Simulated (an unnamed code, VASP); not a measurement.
# Cross-check of SiC ((7,0) SiC nanotube) between VASP and the unnamed code, part 3 of 3

One calculation is typed for both programs; each brings its own data sets. How far apart do they land? Of the first pair: The structure shown is the start of the unnamed-code relaxation below; VASP solves that cell, so the two are compared at the walk's first step.

VASP 6.6.1 and the unnamed code.

So far. Step 4 (Side by side): The forces differ by 2.8 meV/Å r.m.s., which is 0.7 % of the r.m.s. force of 0.427 eV/Å (both taken over all components).

### 5. The unnamed code: relaxation, PBE

This run makes the geometry at which the two programs are then compared. The cell compared in this pair holds 989.78 Å³, against 996.34 Å³ for the pair before.

The structure compared here is the end of the unnamed-code relaxation.

This is the run of step 2 again, met here at its other cell.

### 6. VASP: single point, PBE, cell relaxed in part, pair 2

The same cell, functional, mesh and smearing now go to VASP, with its own data sets.

The input, INCAR:

```
SYSTEM = SiC
PREC = Accurate
ENCUT = 600
EDIFF = 1E-06
NELM = 120
ISMEAR = -1
SIGMA = 0.05
LREAL = .FALSE.
ALGO = Normal
GGA = PE
NBANDS = 76
LORBIT = 11
LWAVE = .FALSE.
LCHARG = .FALSE.
ISIF = 2
LASPH = .TRUE.
GGA_COMPAT = .FALSE.
EFERMI = MIDGAP
KPAR = 4
```

The input, POSCAR:

```
SiC
1.0
   13.7080000000      0.0000000000      0.0000000000
    0.0000000000     13.5350000000      0.0000000000
    0.0000000000      0.0000000000      5.3346356133
Si C
14 14
Direct
    0.2738438193      0.6102437030      0.9994752294
    0.2738438193      0.3897562970      0.9994752294
    0.4441705227      0.7476330685      0.9994652360
    0.4441705227      0.2523669315      0.9994652360
    0.6564695588      0.6986162161      0.9994553277
    0.6564695588      0.3013837839      0.9994553277
    0.7510357116      0.5000000000      0.9994670463
    0.2489642884      0.5000000000      0.4994670463
    0.3435304412      0.6986162161      0.4994553277
    0.3435304412      0.3013837839      0.4994553277
    0.5558294773      0.7476330685      0.4994652360
    0.5558294773      0.2523669315      0.4994652360
    0.7261561807      0.6102437030      0.4994752294
    0.7261561807      0.3897562970      0.4994752294
    0.2658877494      0.6141336013      0.3338738505
    0.2658877494      0.3858663987      0.3338738505
    0.4422034835      0.7563530883      0.3338613882
    0.4422034835      0.2436469117      0.3338613882
    0.6619589612      0.7055950512      0.3338639907
    0.6619589612      0.2944049488      0.3338639907
    0.7598941146      0.5000000000      0.3338762395
    0.2401058854      0.5000000000      0.8338762395
    0.3380410388      0.7055950512      0.8338639907
    0.3380410388      0.2944049488      0.8338639907
    0.5577965165      0.7563530883      0.8338613882
    0.5577965165      0.2436469117      0.8338613882
    0.7341122506      0.6141336013      0.8338738505
    0.7341122506      0.3858663987      0.8338738505
```

The input, KPOINTS:

```
Automatic mesh
0
Gamma
1 1 15
0 0 0
```

The projector-augmented-wave data sets are Si and C (PBE family, release 64).

The run is started by

```
> mpirun -np 4 vasp_std
```

The program printed:

```text
[banner, memory and clock lines left out]
running    4 mpi-ranks, on    1 nodes
[...]
[... a notice as in an earlier step ...]

 LDA part: xc-table for (Slater+PW92), standard interpolation
 POSCAR, INCAR and KPOINTS ok, starting setup
[...]
entering main loop
       N       E                     dE             d eps       ncg     rms          rms(c)
DAV:   1     0.756061228690E+03    0.75606E+03   -0.44139E+04  1216   0.127E+03
DAV:   2    -0.873021578319E+02   -0.84336E+03   -0.80174E+03  1676   0.243E+02
DAV:   3    -0.224357728736E+03   -0.13706E+03   -0.13538E+03  1560   0.940E+01
DAV:   4    -0.232549596217E+03   -0.81919E+01   -0.81649E+01  1628   0.265E+01
[...]
DAV:  17    -0.193182370461E+03   -0.17460E-03   -0.31912E-05  1376   0.139E-02    0.461E-03
DAV:  18    -0.193182385882E+03   -0.15421E-04   -0.38143E-06  1296   0.476E-03    0.219E-03
DAV:  19    -0.193182385384E+03    0.49851E-06   -0.12899E-06  1120   0.305E-03
   1 F= -.19318239E+03 E0= -.19318238E+03  d E =-.351376E-05
```

Parts of OUTCAR (step 6):

```text
  Total       -0.4795811     -0.4465969     -0.5233208      0.0000000      0.0000000      0.0000000
  in kB       -0.7763105     -0.7229183     -0.8471133      0.0000000      0.0000000      0.0000000
  external PRESSURE =      -0.7821140 kB  Pullay stress =       0.0000000 kB

 POSITION                                       TOTAL-FORCE (eV/Angst)
 -----------------------------------------------------------------------------------
      3.75385      8.25965      5.33184         0.003879     -0.002062      0.030269
      3.75385      5.27535      5.33184         0.003879      0.002062      0.030269
      6.08869     10.11921      5.33178         0.000862     -0.003975      0.029556
      6.08869      3.41579      5.33178         0.000862      0.003975      0.029556
      8.99888      9.45577      5.33173        -0.002711     -0.003948      0.029805
      8.99888      4.07923      5.33173        -0.002711      0.003948      0.029805
     10.29520      6.76750      5.33179        -0.004187      0.000000      0.030340
      3.41280      6.76750      2.66447         0.004187      0.000000      0.030340
      4.70912      9.45577      2.66441         0.002711     -0.003948      0.029805
      4.70912      4.07923      2.66441         0.002711      0.003948      0.029805
      7.61931     10.11921      2.66447        -0.000862     -0.003975      0.029556
      7.61931      3.41579      2.66447        -0.000862      0.003975      0.029556
      9.95415      8.25965      2.66452        -0.003879     -0.002062      0.030269
      9.95415      5.27535      2.66452        -0.003879      0.002062      0.030269
[...]
-----------------------------------------------------------------------------------
    total drift:                               -0.000000      0.000000     -0.000091

  FREE ENERGIE OF THE ION-ELECTRON SYSTEM (eV)
  ---------------------------------------------------
  free  energy   TOTEN  =      -193.1823853836 eV

  energy  without entropy=     -193.1823818698  energy(sigma->0) =     -193.18238363

[... 1 part as in an earlier step ...]

[... 2 further parts left out ...]
[key lines of the parts left out:]
E-fermi :  -0.6386
```

### 7. Differences

What differs besides the data sets and the points named for the pairs above, as far as they apply: the cutoff is 420 eV in the unnamed code and 600 eV in VASP; the unnamed code's pressure holds a Pulay correction, VASP's none. Total energies have different zeros and are not compared.

Compared:

| quantity | unnamed code | VASP | difference |
| --- | --- | --- | --- |
| pressure (GPa) | -0.01 | -0.08 | +0.06 |
| gap on the k mesh (eV) | 1.195 | 1.186 | +0.009 |

The largest component of a force difference here is 3 meV/Å. A gap on the mesh is an upper bound, since the band edges may lie between its points.

### 8. Outcome

* r.m.s. force difference (single point, PBE, start cell, pair 1): 0.66 % of the r.m.s. force
* difference in gap on the k mesh (single point, PBE, cell relaxed in part, pair 2): 0.0091 eV

**Reading.** The r.m.s. force difference is 0.66 % of the r.m.s. force (single point, PBE, start cell, pair 1), within the 3 % picked in this series as the mark of a large difference. Such differences can come from data sets, numerical settings and the points named under the comparisons, not from the functional's error against experiment.

[Lines on the potential files, build, host, timing and source positions are cut from VASP's logs without a mark.]

[Logs are printed without paths, hosts, clocks, repeated set-up lines and the standing remarks that a program may print on its own settings, such as how far it seeks lower states.]

[Hosts, paths, dates, database ids (printed as entryN), source tags and the programs' standing remarks are cut or masked in the printed files.]

[VASP runs that did not converge can be left out without a line of their own.]
